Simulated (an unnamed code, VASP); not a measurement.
# W2N: VASP beside the unnamed code, part 2 of 2

One calculation is typed for both programs; each brings its own data sets. How far apart do they land? The cell is taken from a series of runs on this material, whose earlier steps may have relaxed, scaled, displaced or heated it; both programs get it as it stands.

VASP 6.6.1 and the unnamed code.

So far: The starting structure; VASP: zone-centre phonons, PBE.

## Step 3: unnamed code: zone-centre phonons, PBE

Level of this step: the unnamed code beside VASP: Kohn-Sham DFT, plane waves, PBE (unnamed code).

The unnamed code runs on its PAW soft_1 files.

The same cell, functional, mesh and smearing now go to the unnamed code, which takes its cutoff from its data sets.

Contents of input.yaml:

```yaml
crystal:
  lattice:
    - [2.7796736243, 0.0, 0.0]
    - [-1.3898368121, 2.3350499337, 0.0]
    - [0.0, 0.0, 29.6237063742]
  atoms:
    - { symbol: "N", position: [0.0, 0.0, 0.3375674831] }
    - { symbol: W, position: [0.3358515482, 0.6717030964, 0.387586596] }
    - { symbol: W, position: [0.6641484518, 0.3282969036, 0.2875483702] }
  periodic: [true, true, false]
kpoints:
  mp_grid: { grid: [18, 18, 1] }
hamiltonian:
  xc: pbe
  pseudopotentials: { kind: paw, paw: { folder: soft_1 } }
scf:
  occupations: { method: methfessel_paxton, width: 0.2 }
output:
  eigenvalues: true
phonons:
  method: dfpt
```

The run is started by

```sh
$ dft run input.yaml --threads 4 --pin off --max-ram 16384MiB --backend cpu --events-out ev --progress --plain --runs-dir out
```

Numbers of over 12 decimals in the logs are rounded to 6 here.

The program printed:

```text
Warning: crystal.symmetry: narrowed to the stabiliser of the run's FFT grids — unitary ops 4 → 2. A phonons.method: dfpt run fills in the rows of the dynamical matrix that it does not solve by its symmetry operations, which is exact only for operations that map its FFT grids onto themselves: filled in by any other, the frequencies could depend on the order in which like atoms are typed, or, by more than the grids' own error, on where the crystal sits among the grids' points. Excluded: 2 operations. The run can therefore solve more perturbations, solve them on more k-points, or both, and cost more. [rest of the remark cut]
Engine: dft, aarch64-unknown-linux-gnu
Pseudopotentials: kind: paw
Pseudopotential: N, paw, valence charge 5, recommended cutoff 420 eV (normal), soft_1/N.paw
Pseudopotential: W, paw, valence charge 14, recommended cutoff 420 eV (normal), soft_1/W.paw
Functional definition: PBE
  parameter kappa = 0.804
  parameter beta = 0.066725
  exchange = pbe_x(kappa = kappa, mu = beta*pi^2/3)
  correlation = pbe_c(beta = beta)
Crystal: 3 atoms, lattice volume = 192.278 Å³
Basis set: ecut = 420 eV, 3765 PW (Γ), exchange–correlation on 40×40×400 points (8 copies of the dense FFT grid, shifted against one another)
Bands: 21, of which v1, the nominal top of the filled ones, is band 17 counted from 1 (16 counted from 0)
Symmetry: 4 space group operations
k-points: 91 of 324 (irreducible under 2 space group operations, time reversal used)
Non-local potential: N, projectors of the file, l = 0: 2, l = 1: 2, l = 2: 1
Non-local potential: W, projectors of the file, l = 0: 3, l = 1: 2, l = 2: 2, l = 3: 1
PAW form: soft (Blöchl's): semilocal exchange-correlation on the pseudo side does not see the compensation charge
PAW one-centre angular grid: N, 110 points (default); XC on 64 Gauss nodes
PAW one-centre angular grid: W, 590 points (default); XC on 64 Gauss nodes
Initial density: superposition of atomic densities (neutral atoms: chi_scale 0, normalization atom)
Initial wavefunctions: pseudopotential atomic-orbital guess
Functional: x = pbe(κ = 0.804, μ = 0.219515), c = pbe(β = 0.066725)
SCF iter   1: F=—  HF=-21154.746026 eV  |F-HF|=—  |Δ(HF+E_count)|=         —  Δρ=5.54e-2  dr2=7.87e0  ethr=3.10e-3  ⟨swp⟩=12.0  Hψ=16069  notcnv=0
preconditioner: auto → LDOS  [metal: Δε(μ)=0.002 eV  Ē_g=8.310 eV  σ=0.200 eV  W_gap=0.01  n_scr=18 (ndim 8)  ℏωp=11.0 eV  f_vac=0.736  D(μ)=2.42/eV (n_scr^D=14)  β→1.0]
SCF iter   2: F=—  HF=-21153.168582 eV  |F-HF|=—  |Δ(HF+E_count)|=    1.58e0  S|Δr|=    0.00e0  Δρ=2.38e-2  dr2=8.29e-1  ethr=3.10e-3  ⟨swp⟩=4.1  Hψ=6255  notcnv=0  defer=23
SCF iter   3: F=—  HF=-21152.915117 eV  |F-HF|=—  |Δ(HF+E_count)|=   2.53e-1  S|Δr|=    0.00e0  Δρ=4.41e-3  dr2=4.52e-2  ethr=2.51e-3  ⟨swp⟩=3.4  Hψ=5194  notcnv=0  defer=1
SCF iter   4: F=—  HF=-21152.914198 eV  |F-HF|=—  |Δ(HF+E_count)|=   9.19e-4  S|Δr|=    0.00e0  Δρ=1.53e-3  dr2=8.47e-3  ethr=1.37e-4  ⟨swp⟩=3.2  Hψ=4111  notcnv=0  defer=1
SCF iter   5: F=—  HF=-21152.912892 eV  |F-HF|=—  |Δ(HF+E_count)|=   1.31e-3  S|Δr|=    0.00e0  Δρ=4.73e-4  dr2=4.19e-4  ethr=2.57e-5  ⟨swp⟩=4.0  Hψ=4401  notcnv=0  defer=1
SCF iter   6: F=—  HF=-21152.913036 eV  |F-HF|=—  |Δ(HF+E_count)|=   1.44e-4  S|Δr|=    0.00e0  Δρ=1.36e-4  dr2=7.58e-5  ethr=1.27e-6  ⟨swp⟩=3.9  Hψ=4690  notcnv=0  defer=1
SCF iter   7: F=—  HF=-21152.913055 eV  |F-HF|=—  |Δ(HF+E_count)|=   1.96e-5  S|Δr|=    0.00e0  Δρ=3.75e-5  dr2=5.20e-6  ethr=2.30e-7  ⟨swp⟩=3.9  Hψ=3882  notcnv=0  defer=1
SCF iter   8: F=—  HF=-21152.913056 eV  |F-HF|=—  |Δ(HF+E_count)|=   1.15e-6  S|Δr|=    0.00e0  Δρ=8.57e-6  dr2=1.97e-7  ethr=1.57e-8  ⟨swp⟩=3.9  Hψ=4664  notcnv=0  defer=1
SCF iter   9: F=—  HF=-21152.913009 eV  |F-HF|=—  |Δ(HF+E_count)|=   4.71e-5  S|Δr|=    0.00e0  Δρ=1.59e-6  dr2=9.71e-9  ethr=5.96e-10  ⟨swp⟩=4.1  Hψ=4342  notcnv=0  defer=1
SCF iter  10: F=—  HF=-21152.913009 eV  |F-HF|=—  |Δ(HF+E_count)|=   2.05e-8  S|Δr|=    0.00e0  Δρ=4.22e-7  dr2=2.25e-10  ethr=2.94e-11  ⟨swp⟩=4.0  Hψ=4502  notcnv=0  defer=1
SCF iter  11: F=—  HF=-21152.913009 eV  |F-HF|=—  |Δ(HF+E_count)|=   4.75e-9  S|Δr|=    0.00e0  Δρ=1.03e-7  dr2=1.00e-11  ethr=1.00e-12  ⟨swp⟩=4.1  Hψ=4836  notcnv=0  defer=1
SCF iter  12: F=-21152.913009 eV  HF=-21152.913009 eV  |F-HF|=3.64e-11  |Δ(HF+E_count)|=  6.55e-11  S|Δr|=    0.00e0  Δρ=1.51e-8  dr2=2.20e-13  ethr=1.00e-12  ⟨swp⟩=15.7  Hψ=16475  notcnv=0
SCF 1 converged in 12 iterations: F = -21152.913009 eV  dr2 = 2.20e-13
  greatest PAW one-centre occupation: 0.999 electrons in one spin orbital (limit 2), on the W atom at site 2 (counted from 0), in its partial waves of l = 0
DFPT response loops at Γ: preconditioner auto → none (partly filled bands, converged f_vac=0.740); β = 0.50; Broyden in place of MSR1
SCF converged after 12 iterations
Stability not checked: this state was not tested for a lower state beside it, because cold or Methfessel-Paxton smearing, or corrected tetrahedra, fill the levels in a way that the test cannot read (fill_not_monotonic; see scf.lower_state_search)
Free energy (F): -21152.913009 eV
Harris-Foulkes:  -21152.913009 eV  (|F-HF|=3.64e-11)
Internal energy: -21152.915682 eV  (E = F + TS)
E sigma→0 (E₀):  -21152.913677 eV
Entropy (-TS):   0.002672 eV (0.891 meV/atom)
Fermi energy:    -5.347152 eV
--- Per-component energies (eV) ---
  E_band       = -1032.004723
  E_kinetic    = 972.577409
  E_local      = -88477.691390  (includes V_loc(G=0)·N_el)
  E_nonlocal   = -14.977124
  E_hartree    = 43684.160739
  E_xc         = -592.810192
  E_vxc        = -535.375546  (∫ρ·V_xc dr)
  E_paw        = -17283.668308  (= ΣΔE_a)
  E_vpaw       = -344.860695  (= ΣTr[D̂ρ^β])
  E_aug_tail   = 0.001142  (compensation charges beyond the density's cutoff)
  E_ewald      = 40559.492041
  E_smearing   = 0.002672  (= −TS)
  E_closure    = -0.000000  (closes the sum)
  Σ components = -21152.913009   (vs F -21152.913009, Δ=0.00e0)
--- Band table (eV; the first three rows and the last of 91) ---
  k-point 0: bands = [... 13 lower, -6.7971, -6.7234, -6.6878, -6.5773, -5.9364, -4.9289, -4.3327, -3.4407]
  k-point 1: bands = [... 13 lower, -7.0661, -6.6324, -6.5893, -6.5530, -5.8910, -4.9413, -4.4953, -3.3883]
  k-point 2: bands = [... 13 lower, -7.5877, -6.7088, -6.4343, -6.1533, -5.8722, -4.9015, -4.7881, -3.3006]
  k-point 90: bands = [... 13 lower, -7.3055, -7.1065, -6.7272, -5.2639, -4.1109, -3.5841, -2.2855, -1.8975]
--- Phonons (Γ-DFPT): 9 representative perturbations + reference, on 91 of 324 k-points (Σ response iterations 48) ---
  ASR residual: 3.898e-5 → 0.000e0 eV/Å²; symmetrization residual: 6.249e-6 eV/Å²
  The last average, over the group as it would stand without the narrowing to the FFT grids, took up to 1.661e-6 eV/Å² of the zone centre's force constants
  ASR residual per site (eV/Å²): 2.23e-5 3.90e-5 3.71e-5
  Γ frequencies (cm⁻¹): 0.00 0.00 0.00 84.12 90.56 158.73 320.04 342.68 557.57
  non-analytic LO–TO correction: not included (Born effective charges unavailable; polar crystals: no LO–TO splitting at Γ)
```

Wall time 2 min (4 threads of Arm Neoverse V1, shared host); peak memory 1.3 GiB.

## Step 4: Differences

Known differences besides the potentials themselves: the unnamed code cuts the interaction across the vacuum, VASP repeats the sheet without a dipole correction; the data sets hold 33 valence electrons in the unnamed code (on its PAW soft_1 files) and 17 in VASP; the cutoff is 420 eV in the unnamed code and 600 eV in VASP. Total energies have different zeros and are not compared.

Both answers:

```csv
quantity,unnamed code,VASP,difference
optical mode 1 (cm⁻¹),84.1,86.4,-2.59 %
optical mode 2 (cm⁻¹),90.6,92.7,-2.30 %
optical mode 3 (cm⁻¹),158.7,161.2,-1.56 %
optical mode 4 (cm⁻¹),320.0,333.3,-3.97 %
optical mode 5 (cm⁻¹),342.7,355.4,-3.58 %
optical mode 6 (cm⁻¹),557.6,574.1,-2.87 %
```

Modes are paired by rising frequency, not by their patterns, so a pair may set unlike modes beside each other; they are those without the splitting of longitudinal modes. Where the cell holds vacuum, a pressure given here is an average over it and none of the material.

## Step 5: Summary of results

```
r.m.s. difference of the optical zone-centre modes, each program's sorted by frequency (zone-centre phonons, PBE) : 10 cm⁻¹
difference in optical mode 4 (zone-centre phonons, PBE)                                                           : -4.0 %
```

What this shows: The r.m.s. difference of the optical zone-centre modes, each program's sorted by frequency is 10 cm⁻¹ (zone-centre phonons, PBE). The data sets hold unlike numbers of valence electrons (33 in the unnamed code and 17 in VASP), so part of the differences may come from the potentials. Among the rows given in per cent, the largest difference of the zone-centre phonons, PBE pair is in optical mode 4, -4.0 %. Such differences can come from data sets, numerical settings and the points named under the comparisons, not from the functional's error against experiment.

[Lines on the potential files, build, host, timing and source positions are cut from VASP's logs without a mark.]

[Logs are printed without paths, hosts, clocks, repeated set-up lines and the standing remarks that a program may print on its own settings, such as how far it seeks lower states.]

[Hosts, paths, dates, database ids (printed as entryN), source tags and the programs' standing remarks are cut or masked in the printed files.]

[VASP runs that did not converge can be left out without a line of their own.]
